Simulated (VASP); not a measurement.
Level of theory: PBE GGA, VASP's PBE PAW potentials (set 64) (plane waves; VASP).

VASP ran on this input.

### INCAR
```
ALGO = Normal
EDIFF = 1E-6
EDIFFG = -0.02
ENCUT = 620
GGA = PE
IBRION = 2
ISIF = 3
ISMEAR = 0
LASPH = .True.
LCHARG = .False.
LMAXMIX = 4
LREAL = .False.
LWAVE = .False.
NELM = 100
NSW = 40
PREC = Accurate
PSTRESS = 50
SIGMA = 0.05
SYSTEM = GaN
```

**POSCAR**
```
GaN
1.0
  0.0000000000   2.2531870584   2.2531870584
  2.2531870584   0.0000000000   2.2531870584
  2.2531870584   2.2531870584   0.0000000000
Ga N
1 1
Cart
  0.0000000000   0.0000000000   0.0000000000
  1.1265935292   1.1265935292   1.1265935292
```

File KPOINTS:
```
kpoints
0
Gamma
  10 10 10
```

POTCAR, in this order: Ga_d N (PBE.64 set). Program: vasp_std.

Task: Predict the energy per atom (σ→0) and band gap (on the k-mesh).

Result: 
| Item | Value |
|---|---|
| energy per atom (σ→0) | -6.073 eV/atom |
| band gap (on the k-mesh) | 1.73 eV |

### OSZICAR
```
...
DAV:   7    -0.121535740147E+02   -0.13151E-01   -0.36946E-01  1232   0.824E+00    0.175E+00
DAV:   8    -0.121498342723E+02    0.37397E-02   -0.68781E-02  1383   0.457E+00    0.764E-01
DAV:   9    -0.121448466427E+02    0.49876E-02   -0.21914E-02  1858   0.386E+00    0.186E-01
DAV:  10    -0.121451407194E+02   -0.29408E-03   -0.17968E-03  1436   0.728E-01    0.672E-02
DAV:  11    -0.121450793801E+02    0.61339E-04   -0.30087E-04  1803   0.327E-01    0.157E-02
DAV:  12    -0.121450849919E+02   -0.56118E-05   -0.28659E-05  1357   0.757E-02    0.856E-03
DAV:  13    -0.121450848022E+02    0.18971E-06   -0.16975E-06  1143   0.134E-02
   1 F= -.11431113E+02 E0= -.11431113E+02  d E =-.114311E+02
```

The compound is GaN in the zinc blende structure, a metastable form; wurtzite is the usual one. It was relaxed first under an external pressure of 5 GPa. With PSTRESS set, F and E0 in the last OSZICAR line include the pressure–volume term; the energy per atom in the table doesn't.
